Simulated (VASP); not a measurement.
CaO (rock salt): the cohesive energy from VASP (plane waves, PAW) at several levels of theory. Atoms are spin-polarised in a large box without symmetry, with the spin fixed by Hund's rule, and may not be in the lowest state of each functional; no zero-point energy is added.

```
level       cohesive energy (eV/atom)  error against measurement
----------  -------------------------  -------------------------
LDA                              6.39                    +15.5 %
PBE                              5.44                     -1.7 %
PBEsol                           5.77                     +4.3 %
RPBE                             5.04                     -8.8 %
PBE-D3(BJ)                       5.70                     +3.2 %
```

Measured: 5.53 eV/atom at 0 K (as given by CRC Handbook of Chemistry and Physics, Standard Thermodynamic Properties of Chemical Substances; atomisation enthalpy at 298 K (5.503) less the gas atoms' H298-H0 (0.067), plus the solid's thermal (0.035) and zero-point (0.056) energy from a Debye model with theta = 575 K fitted to S(298) = 38.1 J/(mol K); atoms in their measured spin-orbit ground levels; the uncertainty is an estimate of this correction alone).

The cell of the LDA run:

```
CaO
1.0
    0.00000     2.36087     2.36087
    2.36087     0.00000     2.36087
    2.36087     2.36087     0.00000
Ca O
1 1
Direct
  0.00000   0.00000   0.00000
  0.50000   0.50000   0.50000
```

Only levels that ran to the end are used. Left out are those held back, those with too coarse a band path, GW runs whose mesh misses a band edge, hybrids' fits of cells that aren't cubic and levels without matching references; a question may draw on a part of the rest.
